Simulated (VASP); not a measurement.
Method: PBE GGA, VASP's PBE PAW potentials (set 64) (plane waves; VASP).

VASP ran on this input.

**POSCAR**
```
TiBr2
1.0
  3.8813800000   0.0000000000   0.0000000000
 -1.9406900000   3.3613740000   0.0000000000
  0.0000000000   0.0000000000   6.4235300000
Ti Br
1 2
Cartesian
  0.0000000000   0.0000000000   0.0000000000
 -0.0000019407   2.2409171205   1.5087587264
  1.9406919407   1.1204568795   4.9147712736
```

KPOINTS:
```
kpoints
0
gamma
 7 7 4
0 0 0
```

### INCAR
```
! general
SYSTEM =TiBr2
PREC   =Accurate
ENCUT  =400
LREAL  =.False.
LASPH  =.True.

! electronic loop
EDIFF  =1E-6
NELM   =100
ALGO   =Normal
LMAXMIX=4

! smearing
ISMEAR =1
SIGMA  =0.1

! functional
GGA    =PE

! spin
ISPIN  =2

! ions
ISIF   =2

! output
LWAVE  =.False.
LCHARG =.False.
LORBIT =10
```

POTCAR, in this order: Ti_sv Br (PBE.64 set). Program: vasp_std. The INCAR's line for the spin-polarised start is left out here.

The run wrote:

### OSZICAR
```
       N       E                     dE             d eps       ncg     rms          rms(c)
DAV:   1     0.212077540612E+03    0.21208E+03   -0.10502E+04  2016   0.111E+03
DAV:   2     0.383550682459E+01   -0.20824E+03   -0.20386E+03  2448   0.311E+02
DAV:   3    -0.141119722759E+02   -0.17947E+02   -0.17699E+02  2712   0.960E+01
DAV:   4    -0.147817330587E+02   -0.66976E+00   -0.66621E+00  3040   0.171E+01
DAV:   5    -0.148041954083E+02   -0.22462E-01   -0.22396E-01  2808   0.254E+00    0.910E+00
DAV:   6    -0.141643380285E+02    0.63986E+00   -0.59137E+00  2614   0.205E+01    0.593E+00
DAV:   7    -0.142529807094E+02   -0.88643E-01   -0.40649E-01  2432   0.621E+00    0.237E+00
DAV:   8    -0.142544481994E+02   -0.14675E-02   -0.11423E-01  2586   0.296E+00    0.126E+00
DAV:   9    -0.142603695611E+02   -0.59214E-02   -0.29797E-02  2336   0.113E+00    0.554E-01
DAV:  10    -0.142615417599E+02   -0.11722E-02   -0.81969E-03  2670   0.621E-01    0.331E-01
DAV:  11    -0.142610893108E+02    0.45245E-03   -0.11691E-03  2650   0.277E-01    0.203E-01
DAV:  12    -0.142612933112E+02   -0.20400E-03   -0.26299E-03  2530   0.250E-01    0.817E-02
DAV:  13    -0.142613465498E+02   -0.53239E-04   -0.22318E-04  2334   0.125E-01    0.411E-02
DAV:  14    -0.142613686156E+02   -0.22066E-04   -0.41423E-05  2702   0.545E-02    0.199E-02
DAV:  15    -0.142613822038E+02   -0.13588E-04   -0.14581E-05  2404   0.260E-02    0.921E-03
DAV:  16    -0.142613855582E+02   -0.33544E-05   -0.32922E-06  2446   0.124E-02    0.385E-03
DAV:  17    -0.142613870679E+02   -0.15097E-05   -0.22293E-06  2210   0.101E-02    0.169E-03
DAV:  18    -0.142613872977E+02   -0.22980E-06   -0.92465E-08  1320   0.259E-03
   1 F= -.14261387E+02 E0= -.14261798E+02  d E =0.123351E-02  mag=     2.0000
```

OUTCAR:
```
------------------------ aborting loop because EDIFF is reached ----------------------------------------
  FORCE on cell =-STRESS in cart. coord.  units (eV):
  Direction    XX          YY          ZZ          XY          YZ          ZX
  --------------------------------------------------------------------------------------
  Total       -0.8172757     -0.8172758      0.4519679      0.0000000      0.0000000      0.0000000
  in kB      -15.6243660    -15.6243689      8.6405508      0.0000000      0.0000000      0.0000000
  external PRESSURE =      -7.5360614 kB  Pullay stress =       0.0000000 kB
  volume of cell :       83.81
      direct lattice vectors                 reciprocal lattice vectors
     3.881380000  0.000000000  0.000000000     0.257640324  0.148748696  0.000000000
    -1.940690000  3.361374000  0.000000000     0.000000000  0.297497392  0.000000000
     0.000000000  0.000000000  6.423530000     0.000000000  0.000000000  0.155677641
 POSITION                                       TOTAL-FORCE (eV/Angst)
 -----------------------------------------------------------------------------------
      0.00000      0.00000      0.00000         0.000000      0.000000      0.000000
     -0.00000      2.24092      1.50876         0.000000     -0.000000      0.039871
      1.94069      1.12046      4.91477        -0.000000      0.000000     -0.039871
 -----------------------------------------------------------------------------------
    total drift:                               -0.000000     -0.000000      0.000000
  FREE ENERGIE OF THE ION-ELECTRON SYSTEM (eV)
  ---------------------------------------------------
  free  energy   TOTEN  =       -14.2613872977 eV

  energy  without entropy=      -14.2626208101  energy(sigma->0) =      -14.26179847

 total charge

# of ion       s       p       d       tot
------------------------------------------
    1        2.112   6.049   1.985  10.146
    2        1.608   3.262   0.024   4.895
    3        1.608   3.262   0.024   4.895
--------------------------------------------------
tot          5.328  12.574   2.034  19.935

 magnetization (x)

# of ion       s       p       d       tot
------------------------------------------
    1        0.016   0.011   1.549   1.576
    2       -0.001  -0.020   0.014  -0.007
    3       -0.001  -0.020   0.014  -0.007
--------------------------------------------------
tot          0.015  -0.028   1.576   1.562
```
(Selected blocks of OUTCAR.)

The run has a spin-polarised start. Other spin orders were not tried in this run.

The structure comes from a computed database's TiBr2 entry (P-3m1); how it stands against other phases isn't given here. The cell was not relaxed at this level.
